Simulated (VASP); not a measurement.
Calculation: PBEsol GGA, VASP's PBE PAW potentials (set 64) (plane waves; VASP 6.6.1).

The input files of a VASP run:

File KPOINTS:
```
Automatic mesh
0
G
3 3 3
0 0 0
```

**INCAR**
```
! general
SYSTEM   =  TbCu5
PREC     =  Accurate
ENCUT    =  300
LREAL    =  F
LASPH    =  T

! electronic loop
EDIFF    =  1E-6
NELM     =  100
ALGO     =  Normal
LMAXMIX  =  6

! smearing
ISMEAR   =  -1
SIGMA    =  0.1

! functional
GGA      =  PS

! spin
ISPIN    =  2
MAGMOM   =  0.0 0.0 0.0 0.0 0.0 6.0

! ions
ISIF     =  2

! output
LWAVE    =  F
LCHARG   =  F
LORBIT   =  11
```

**POSCAR**
```
TbCu5
1
    5.0300000000     0.0000000000     0.0000000000
   -2.5150000000     4.3561080000     0.0000000000
    0.0000000000     0.0000000000     4.0900000000
Cu Tb
5 1
Direct
  0.5000000000   0.0000000000   0.5000000000
  0.5000000000   0.5000000000   0.5000000000
  0.0000000000   0.5000000000   0.5000000000
  0.3333330000   0.6666670000   0.0000000000
  0.6666670000   0.3333330000   0.0000000000
  0.0000000000   0.0000000000   0.0000000000
```

POTCAR, in this order: Cu Tb (PBE.64 set). Program: vasp_std.

Output of the run:

### OSZICAR
```
...
DAV:  12    -0.319977325108E+02    0.76737E-01   -0.59064E-01  1889   0.843E+00    0.196E+01
DAV:  13    -0.319962517453E+02    0.14808E-02   -0.76988E-02  1963   0.163E+00    0.205E+01
DAV:  14    -0.319849503186E+02    0.11301E-01   -0.41362E-03  1896   0.764E-01    0.210E+01
DAV:  15    -0.320683658830E+02   -0.83416E-01   -0.58949E-01  1475   0.115E+01    0.200E+01
DAV:  16    -0.322049561809E+02   -0.13659E+00   -0.89979E-01  1577   0.161E+01    0.215E+01
DAV:  17    -0.322288285478E+02   -0.23872E-01   -0.89696E-01  1619   0.140E+01    0.222E+01
DAV:  18    -0.321931052206E+02    0.35723E-01   -0.40742E-01  1872   0.105E+01    0.208E+01
DAV:  19    -0.321812310386E+02    0.11874E-01   -0.59337E-02  1889   0.576E+00    0.192E+01
DAV:  20    -0.321882969515E+02   -0.70659E-02   -0.20258E-02  1739   0.102E+00    0.199E+01
DAV:  21    -0.321890755584E+02   -0.77861E-03   -0.19427E-03  2036   0.550E-01    0.201E+01
DAV:  22    -0.321845276466E+02    0.45479E-02   -0.94942E-04  1695   0.267E-01    0.201E+01
DAV:  23    -0.321782547981E+02    0.62728E-02   -0.46368E-03  1723   0.101E+00    0.202E+01
DAV:  24    -0.321810977801E+02   -0.28430E-02   -0.46826E-04  1579   0.139E-01    0.201E+01
DAV:  25    -0.321809524250E+02    0.14536E-03   -0.58614E-03  1682   0.112E+00    0.203E+01
DAV:  26    -0.321825263411E+02   -0.15739E-02   -0.21378E-02  1708   0.626E-01    0.202E+01
DAV:  27    -0.321875162537E+02   -0.49899E-02   -0.45630E-03  1777   0.661E-01    0.199E+01
DAV:  28    -0.321887780976E+02   -0.12618E-02   -0.63148E-04  1776   0.319E-01    0.198E+01
DAV:  29    -0.321886546686E+02    0.12343E-03   -0.17696E-04  1754   0.962E-02    0.197E+01
DAV:  30    -0.321882506991E+02    0.40397E-03   -0.64984E-05  1823   0.110E-01    0.197E+01
DAV:  31    -0.321881156366E+02    0.13506E-03   -0.31129E-05  1384   0.508E-02    0.197E+01
DAV:  32    -0.321877914139E+02    0.32422E-03   -0.49274E-04  1492   0.164E-01    0.198E+01
DAV:  33    -0.321878996367E+02   -0.10822E-03   -0.11048E-03  1545   0.287E-01    0.197E+01
DAV:  34    -0.321811246330E+02    0.67750E-02   -0.99294E-02  1623   0.191E+00    0.184E+01
DAV:  35    -0.321929619434E+02   -0.11837E-01   -0.28520E-02  1711   0.159E+00    0.174E+01
DAV:  36    -0.321978665425E+02   -0.49046E-02   -0.49037E-03  1815   0.167E+00    0.169E+01
DAV:  37    -0.321983106062E+02   -0.44406E-03   -0.13520E-03  1719   0.241E-01    0.169E+01
DAV:  38    -0.321979431379E+02    0.36747E-03   -0.18362E-04  2018   0.147E-01    0.168E+01
DAV:  39    -0.321976856326E+02    0.25751E-03   -0.38014E-05  1760   0.510E-02    0.168E+01
DAV:  40    -0.321975437715E+02    0.14186E-03   -0.69677E-06  1375   0.161E-02    0.168E+01
DAV:  41    -0.321978291277E+02   -0.28536E-03   -0.42218E-05  1105   0.530E-02    0.168E+01
DAV:  42    -0.321916033720E+02    0.62258E-02   -0.58651E-03  1546   0.756E-01    0.169E+01
DAV:  43    -0.321804828824E+02    0.11120E-01   -0.14256E-02  1524   0.109E+00    0.170E+01
DAV:  44    -0.321787095260E+02    0.17734E-02   -0.27314E-02  1501   0.957E-01    0.167E+01
DAV:  45    -0.321855238719E+02   -0.68143E-02   -0.34794E-02  1688   0.919E-01    0.154E+01
DAV:  46    -0.321907793693E+02   -0.52555E-02   -0.40604E-03  1579   0.746E-01    0.143E+01
DAV:  47    -0.321813220871E+02    0.94573E-02   -0.62770E-02  1629   0.146E+00    0.123E+01
DAV:  48    -0.321924363467E+02   -0.11114E-01   -0.46063E-03  1633   0.121E+00    0.105E+01
DAV:  49    -0.321923639521E+02    0.72395E-04   -0.22293E-03  1569   0.507E-01    0.739E+00
DAV:  50    -0.321924672276E+02   -0.10328E-03   -0.10661E-02  1618   0.112E+00    0.448E+00
DAV:  51    -0.321952746416E+02   -0.28074E-02   -0.48774E-03  1671   0.133E+00    0.424E+00
DAV:  52    -0.321952822156E+02   -0.75739E-05   -0.97457E-03  1510   0.875E-01    0.312E+00
DAV:  53    -0.321976477705E+02   -0.23656E-02   -0.90490E-04  1490   0.356E-01    0.261E+00
DAV:  54    -0.321971445891E+02    0.50318E-03   -0.30193E-04  1807   0.213E-01    0.250E+00
DAV:  55    -0.321957972839E+02    0.13473E-02   -0.87062E-04  1551   0.318E-01    0.255E+00
DAV:  56    -0.321886049502E+02    0.71923E-02   -0.71621E-03  1510   0.930E-01    0.250E+00
DAV:  57    -0.321915972573E+02   -0.29923E-02   -0.72707E-04  1676   0.230E-01    0.248E+00
DAV:  58    -0.321920467158E+02   -0.44946E-03   -0.27760E-04  1711   0.103E-01    0.249E+00
DAV:  59    -0.321885271518E+02    0.35196E-02   -0.38343E-03  1560   0.483E-01    0.247E+00
DAV:  60    -0.321845262511E+02    0.40009E-02   -0.38891E-02  1511   0.857E-01    0.271E+00
DAV:  61    -0.321907119315E+02   -0.61857E-02   -0.14253E-02  1479   0.521E-01    0.291E+00
DAV:  62    -0.321932494655E+02   -0.25375E-02   -0.83254E-04  1453   0.220E-01    0.288E+00
DAV:  63    -0.321891554392E+02    0.40940E-02   -0.47446E-03  1569   0.464E-01    0.258E+00
DAV:  64    -0.321878008109E+02    0.13546E-02   -0.77418E-03  1518   0.449E-01    0.246E+00
DAV:  65    -0.321901709928E+02   -0.23702E-02   -0.15670E-03  1398   0.205E-01    0.243E+00
DAV:  66    -0.321905588150E+02   -0.38782E-03   -0.63427E-03  1562   0.426E-01    0.237E+00
DAV:  67    -0.321916548102E+02   -0.10960E-02   -0.26569E-04  1479   0.136E-01    0.242E+00
DAV:  68    -0.321915509268E+02    0.10388E-03   -0.37855E-05  1709   0.537E-02    0.243E+00
DAV:  69    -0.321916234881E+02   -0.72561E-04   -0.45077E-05  1267   0.714E-02    0.237E+00
DAV:  70    -0.321915890147E+02    0.34473E-04   -0.58865E-06  1281   0.140E-02    0.236E+00
DAV:  71    -0.321916287352E+02   -0.39721E-04   -0.48833E-05  1152   0.738E-02    0.237E+00
DAV:  72    -0.321914643863E+02    0.16435E-03   -0.23489E-05  1194   0.514E-02    0.237E+00
DAV:  73    -0.321915142132E+02   -0.49827E-04   -0.10857E-06   870   0.846E-03    0.236E+00
DAV:  74    -0.321916964590E+02   -0.18225E-03   -0.30018E-05  1131   0.591E-02    0.237E+00
DAV:  75    -0.321917710633E+02   -0.74604E-04   -0.84751E-05  1091   0.833E-02    0.232E+00
DAV:  76    -0.321921851229E+02   -0.41406E-03   -0.25234E-04  1178   0.127E-01    0.227E+00
DAV:  77    -0.321922371608E+02   -0.52038E-04   -0.33775E-05  1293   0.372E-02    0.227E+00
DAV:  78    -0.321922146910E+02    0.22470E-04   -0.10274E-05  1053   0.241E-02    0.227E+00
DAV:  79    -0.321914086344E+02    0.80606E-03   -0.37291E-04  1388   0.170E-01    0.228E+00
DAV:  80    -0.321913215806E+02    0.87054E-04   -0.15106E-04  1251   0.893E-02    0.227E+00
DAV:  81    -0.321713917370E+02    0.19930E-01   -0.20525E-01  1419   0.300E+00    0.202E+00
DAV:  82    -0.321648812635E+02    0.65105E-02   -0.12202E-02  1443   0.210E+00    0.156E+00
DAV:  83    -0.321587192690E+02    0.61620E-02   -0.30183E-03  1771   0.583E-01    0.179E+00
DAV:  84    -0.321523530178E+02    0.63663E-02   -0.67519E-04  1878   0.295E-01    0.191E+00
DAV:  85    -0.321560335130E+02   -0.36805E-02   -0.30321E-04  1683   0.169E-01    0.198E+00
DAV:  86    -0.321540220511E+02    0.20115E-02   -0.44247E-05  1695   0.762E-02    0.202E+00
DAV:  87    -0.321619150488E+02   -0.78930E-02   -0.14856E-04  1496   0.249E-01    0.203E+00
DAV:  88    -0.321599021752E+02    0.20129E-02   -0.20205E-05  1553   0.672E-02    0.204E+00
DAV:  89    -0.321593095341E+02    0.59264E-03   -0.37394E-06  1209   0.245E-02    0.205E+00
DAV:  90    -0.321571153566E+02    0.21942E-02   -0.17138E-05  1344   0.967E-02    0.203E+00
DAV:  91    -0.321159501601E+02    0.41165E-01   -0.23711E-03  1411   0.978E-01    0.216E+00
DAV:  92    -0.321199731908E+02   -0.40230E-02   -0.28563E-04  1688   0.121E-01    0.217E+00
DAV:  93    -0.321190230140E+02    0.95018E-03   -0.32926E-05  1607   0.425E-02    0.217E+00
DAV:  94    -0.321347925748E+02   -0.15770E-01   -0.32983E-04  1457   0.344E-01    0.207E+00
DAV:  95    -0.321252326221E+02    0.95600E-02   -0.13286E-04  1516   0.236E-01    0.207E+00
DAV:  96    -0.321300519937E+02   -0.48194E-02   -0.57320E-05  1474   0.112E-01    0.198E+00
DAV:  97    -0.321397422601E+02   -0.96903E-02   -0.13421E-04  1541   0.232E-01    0.191E+00
DAV:  98    -0.321391704770E+02    0.57178E-03   -0.21533E-05  1512   0.322E-02    0.191E+00
DAV:  99    -0.321399225532E+02   -0.75208E-03   -0.38385E-06  1183   0.255E-02    0.188E+00
DAV: 100    -0.321426865165E+02   -0.27640E-02   -0.79711E-05  1599   0.148E-01
   1 F= -.32142687E+02 E0= -.31976176E+02  d E =-.333022E+00  mag=     6.0457
```

OUTCAR:
```
------------------------ aborting loop EDIFF was not reached (unconverged)  ----------------------------
  FORCE on cell =-STRESS in cart. coord.  units (eV):
  Direction    XX          YY          ZZ          XY          YZ          ZX
  --------------------------------------------------------------------------------------
  Total       -3.0500289     -3.0500292     -7.6661640      0.0000000      0.0000000      0.0000000
  in kB      -54.5286329    -54.5286384   -137.0562216      0.0000000      0.0000000      0.0000000
  external PRESSURE =     -82.0378310 kB  Pullay stress =       0.0000000 kB
  volume of cell :       89.62
      direct lattice vectors                 reciprocal lattice vectors
     5.030000000  0.000000000  0.000000000     0.198807157  0.114781360  0.000000000
    -2.515000000  4.356108000  0.000000000     0.000000000  0.229562720  0.000000000
     0.000000000  0.000000000  4.090000000     0.000000000  0.000000000  0.244498778
  FREE ENERGIE OF THE ION-ELECTRON SYSTEM (eV)
  ---------------------------------------------------
  free  energy   TOTEN  =       -32.1426865165 eV

  energy  without entropy=      -31.8096644869  energy(sigma->0) =      -31.97617550

 total charge

# of ion       s       p       d       f       tot
--------------------------------------------------
    1        0.480   0.375   9.135   0.000   9.991
    2        0.480   0.375   9.135   0.000   9.991
    3        0.480   0.375   9.135   0.000   9.991
    4        0.511   0.372   9.130   0.000  10.013
    5        0.511   0.372   9.130   0.000  10.013
    6        2.045   5.613   0.447   8.239  16.345
--------------------------------------------------
tot          4.509   7.484  46.112   8.239  66.344

 magnetization (x)

# of ion       s       p       d       f       tot
--------------------------------------------------
    1        0.001   0.003   0.016   0.000   0.020
    2        0.001   0.003   0.016   0.000   0.020
    3        0.001   0.003   0.016   0.000   0.020
    4       -0.000   0.003   0.008   0.000   0.011
    5       -0.000   0.003   0.008   0.000   0.011
    6       -0.001  -0.041   0.071   5.580   5.608
--------------------------------------------------
tot          0.002  -0.026   0.136   5.580   5.692
```
(Selected blocks of OUTCAR.)

stdout:
```
...
DAV:  81    -0.321713917370E+02    0.19930E-01   -0.20525E-01  1419   0.300E+00    0.202E+00
DAV:  82    -0.321648812635E+02    0.65105E-02   -0.12202E-02  1443   0.210E+00    0.156E+00
DAV:  83    -0.321587192690E+02    0.61620E-02   -0.30183E-03  1771   0.583E-01    0.179E+00
DAV:  84    -0.321523530178E+02    0.63663E-02   -0.67519E-04  1878   0.295E-01    0.191E+00
DAV:  85    -0.321560335130E+02   -0.36805E-02   -0.30321E-04  1683   0.169E-01    0.198E+00
DAV:  86    -0.321540220511E+02    0.20115E-02   -0.44247E-05  1695   0.762E-02    0.202E+00
DAV:  87    -0.321619150488E+02   -0.78930E-02   -0.14856E-04  1496   0.249E-01    0.203E+00
DAV:  88    -0.321599021752E+02    0.20129E-02   -0.20205E-05  1553   0.672E-02    0.204E+00
DAV:  89    -0.321593095341E+02    0.59264E-03   -0.37394E-06  1209   0.245E-02    0.205E+00
DAV:  90    -0.321571153566E+02    0.21942E-02   -0.17138E-05  1344   0.967E-02    0.203E+00
DAV:  91    -0.321159501601E+02    0.41165E-01   -0.23711E-03  1411   0.978E-01    0.216E+00
DAV:  92    -0.321199731908E+02   -0.40230E-02   -0.28563E-04  1688   0.121E-01    0.217E+00
DAV:  93    -0.321190230140E+02    0.95018E-03   -0.32926E-05  1607   0.425E-02    0.217E+00
DAV:  94    -0.321347925748E+02   -0.15770E-01   -0.32983E-04  1457   0.344E-01    0.207E+00
DAV:  95    -0.321252326221E+02    0.95600E-02   -0.13286E-04  1516   0.236E-01    0.207E+00
DAV:  96    -0.321300519937E+02   -0.48194E-02   -0.57320E-05  1474   0.112E-01    0.198E+00
DAV:  97    -0.321397422601E+02   -0.96903E-02   -0.13421E-04  1541   0.232E-01    0.191E+00
DAV:  98    -0.321391704770E+02    0.57178E-03   -0.21533E-05  1512   0.322E-02    0.191E+00
DAV:  99    -0.321399225532E+02   -0.75208E-03   -0.38385E-06  1183   0.255E-02    0.188E+00
DAV: 100    -0.321426865165E+02   -0.27640E-02   -0.79711E-05  1599   0.148E-01

 -----------------------------------------------------------------------------
|                                                                             |
|           W    W    AA    RRRRR   N    N  II  N    N   GGGG   !!!           |
|           W    W   A  A   R    R  NN   N  II  NN   N  G    G  !!!           |
|           W    W  A    A  R    R  N N  N  II  N N  N  G       !!!           |
|           W WW W  AAAAAA  RRRRR   N  N N  II  N  N N  G  GGG   !            |
|           WW  WW  A    A  R   R   N   NN  II  N   NN  G    G                |
|           W    W  A    A  R    R  N    N  II  N    N   GGGG   !!!           |
|                                                                             |
|     The electronic self-consistency was not achieved in the given           |
|     number of steps (NELM). The forces and other quantities evaluated       |
|     might not be reliable so examine the results carefully. If you find     |
|     spurious results, we suggest increasing NELM, if you were close to      |
|     convergence or switching to a different ALGO or adjusting the           |
|     density mixing parameters otherwise.                                    |
|                                                                             |
 -----------------------------------------------------------------------------

   1 F= -.32142687E+02 E0= -.31976176E+02  d E =-.333022E+00  mag=     6.0457
```

Self-consistency was not reached in 100 steps, so the energy, moments and stress are those of the last step, not of a converged state. Tb's open 4f shell is treated as valence without a Hubbard U or spin–orbit coupling, and a plain GGA describes such localised states poorly.

At this cut-off the stress carries a Pulay error, which pulls relaxed volumes low.

The structure comes from a measured TbCu5 entry of the Crystallography Open Database, whose conditions weren't checked. The cell was not relaxed at this level. The k-mesh is coarse (spacing up to 0.51 per Å, 2π included), so the numbers may not be converged in it. The run is one of a series of settings (KPOINTS 3×3×3 Γ-centred mesh against the base run), some of them coarse on purpose.
